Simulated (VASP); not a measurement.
Level of theory: PBE GGA with D3 dispersion (zero damping), VASP's PBE PAW potentials (set 64) (plane waves; VASP).

Input for VASP

INCAR:
```
! general
SYSTEM  = EuO
PREC    = Accurate
ENCUT   = 520
LREAL   = .FALSE.   ! projection in real space or not
LASPH   = .TRUE.   ! aspherical one-centre terms

! electronic loop
EDIFF   = 1E-7   ! SCF stop (eV)
NELM    = 100   ! most electronic steps
ALGO    = Normal
LMAXMIX = 6   ! l cut-off of mixed one-centre charges

! smearing
ISMEAR  = 0
SIGMA   = 0.05

! functional
GGA     = PE   ! PBE
IVDW    = 11

! ions
ISIF    = 2   ! forces and stress, cell fixed

! output
LWAVE   = .FALSE.
LCHARG  = .FALSE.
```

KPOINTS:
```
Automatic mesh
0
Gamma
9 9 9
0 0 0
```

**POSCAR**
```
EuO
1
    0.0000000000     2.4152493883     2.4152493883
    2.4152493883     0.0000000000     2.4152493883
    2.4152493883     2.4152493883     0.0000000000
Eu O
1 1
Direct
  0.0000000000   0.0000000000   0.0000000000
  0.5000000000   0.5000000000   0.5000000000
```

POTCAR, in this order: Eu_2 O (PBE.64 set). Program: vasp_std.

What VASP printed:

**OSZICAR**
```
       N       E                     dE             d eps       ncg     rms          rms(c)
DAV:   1     0.876769114066E+02    0.87677E+02   -0.64738E+03   818   0.124E+03
DAV:   2    -0.782090942752E+01   -0.95498E+02   -0.87789E+02  1187   0.321E+02
DAV:   3    -0.150142556828E+02   -0.71933E+01   -0.71140E+01  1209   0.927E+01
DAV:   4    -0.150978378762E+02   -0.83582E-01   -0.83447E-01  1252   0.874E+00
DAV:   5    -0.150982756918E+02   -0.43782E-03   -0.43775E-03  1140   0.511E-01    0.201E+01
DAV:   6    -0.131739042911E+02    0.19244E+01   -0.12496E+01  1222   0.316E+01    0.197E+01
DAV:   7    -0.131115768477E+02    0.62327E-01   -0.42874E-01  1174   0.661E+00    0.118E+01
DAV:   8    -0.131249052013E+02   -0.13328E-01   -0.76763E-02  1208   0.364E+00    0.435E-01
DAV:   9    -0.131246102455E+02    0.29496E-03   -0.37946E-03  1237   0.573E-01    0.137E-01
DAV:  10    -0.131249488311E+02   -0.33859E-03   -0.65125E-04  1043   0.301E-01    0.424E-02
DAV:  11    -0.131249483135E+02    0.51763E-06   -0.68673E-05  1245   0.101E-01    0.166E-02
DAV:  12    -0.131249494231E+02   -0.11096E-05   -0.26252E-05  1057   0.506E-02    0.422E-03
DAV:  13    -0.131249494326E+02   -0.94958E-08   -0.12898E-06  1079   0.127E-02    0.610E-04
DAV:  14    -0.131249495193E+02   -0.86740E-07   -0.37515E-08   517   0.218E-03
   1 F= -.13641818E+02 E0= -.13641818E+02  d E =-.231716E-16
```

### OUTCAR
```
------------------------ aborting loop because EDIFF is reached ----------------------------------------
 Edisp (eV)   -0.51687
  FORCE on cell =-STRESS in cart. coord.  units (eV):
  Direction    XX          YY          ZZ          XY          YZ          ZX
  --------------------------------------------------------------------------------------
  Total       1.50547     1.50547     1.50547    -0.00000    -0.00000     0.00000
  in kB      85.59860    85.59860    85.59860    -0.00000    -0.00000     0.00000
  external pressure =       85.60 kB  Pullay stress =        0.00 kB
  volume of cell :       28.18
      direct lattice vectors                 reciprocal lattice vectors
     0.000000000  2.415249388  2.415249388    -0.207017959  0.207017959  0.207017959
     2.415249388  0.000000000  2.415249388     0.207017959 -0.207017959  0.207017959
     2.415249388  2.415249388  0.000000000     0.207017959  0.207017959 -0.207017959
  FREE ENERGIE OF THE ION-ELECTRON SYSTEM (eV)
  ---------------------------------------------------
  free  energy   TOTEN  =       -13.6418177536 eV

  energy  without entropy=      -13.6418177536  energy(sigma->0) =      -13.64181775
```
(Selected blocks of OUTCAR.)

The 4f electrons are frozen in the core of the lanthanide potential, so 4f levels, which can set the real gap, and their magnetism are missing.

The compound is EuO in the rock salt structure. This cell is one point of a volume scan, at 0.94 of the reference volume.
